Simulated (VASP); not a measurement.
A run of VASP 6.6.1 is set up as follows.

File POSCAR:

```
CuHgF
1.0
   -4.5996022300      0.0000000000      0.0000000000
    0.0000000000      0.0000000000      5.3348515200
    0.0000000000      4.6294457400      2.6674252600
F Hg Cu
2 2 2
Direct
    0.7500000000      0.1337000000      0.7342000000
    0.2500000000      0.8679000000      0.2658000000
    0.7500000000      0.6725000000      0.6550000000
    0.2500000000      0.3275000000      0.3450000000
    0.0000000000      0.0062000000      0.0000000000
    0.5000000000      0.0062000000      0.0000000000
```

File INCAR.step1:

```
SYSTEM = CuHgF
PREC     = Accurate       ! precision mode
ENCUT    = 520            ! plane-wave cutoff, eV
EDIFF    = 1E-5           ! SCF threshold, eV
ISMEAR   = -1             ! smearing method
SIGMA    = 0.1            ! smearing width, eV
LREAL    = .FALSE.        ! projectors in reciprocal space
LASPH    = .TRUE.         ! aspherical terms in the spheres
NELM     = 100            ! most SCF steps
ALGO     = Normal         ! electronic algorithm
ISIF     = 2              ! what is computed and relaxed
LWAVE    = .TRUE.         ! write WAVECAR
LCHARG   = .FALSE.        ! write CHGCAR
GGA      = PE             ! functional
NBANDS   = 39             ! bands
```

File INCAR.step2:

```
SYSTEM = CuHgF
PREC     = Accurate       ! precision mode
ENCUT    = 520            ! plane-wave cutoff, eV
EDIFF    = 1E-6           ! SCF threshold, eV
ISMEAR   = -1             ! smearing method
SIGMA    = 0.1            ! smearing width, eV
LREAL    = .FALSE.        ! projectors in reciprocal space
LASPH    = .TRUE.         ! aspherical terms in the spheres
NELM     = 100            ! most SCF steps
ALGO     = Normal         ! electronic algorithm
ISIF     = 2              ! what is computed and relaxed
LWAVE    = .FALSE.        ! write WAVECAR
LCHARG   = .FALSE.        ! write CHGCAR
GGA      = PE             ! functional
LHFCALC  = .TRUE.         ! exact exchange
HFSCREEN = 0.2079         ! screening, 1/A
PRECFOCK = Fast         
ISTART   = 1            
NBANDS   = 39             ! bands
```

Contents of KPOINTS:

```
regular mesh
0
G
  2 2 2
  0 0 0
```

Potentials or basis: VASP PAW PBE potentials, release 64 (F, Hg, Cu).

Launch:

```bash
$ cat potpaw_PBE.64/F/POTCAR potpaw_PBE.64/Hg/POTCAR potpaw_PBE.64/Cu/POTCAR > POTCAR
$ cp INCAR.step1 INCAR
$ mpirun -np 1 vasp_std > vasp.out
$ cp INCAR.step2 INCAR
$ mpirun -np 1 vasp_std > vasp.out
```

(1) Predict the band gap on the k mesh.

(2) Estimate the pressure.

Answers

(1) 2.15 eV, indirect (least direct gap 2.73 eV).

(2) 21.2 GPa.

Caveat: the k mesh is coarse (spacing up to 0.68 Å⁻¹), so the values aren't converged, least of all with exact exchange; so large a pressure means that the cell lies far from this level's equilibrium, or that cutoff or potentials fall short; the potentials were made for another functional, which shifts forces and pressure; spin-orbit coupling is left out, which moves the levels of the heavy elements.

Timing: the HSE06 single point behind this (6 atoms in its input) took 4.8 min on one MPI rank of Intel Xeon Platinum 8488C (Sapphire Rapids). The host was shared with other jobs.
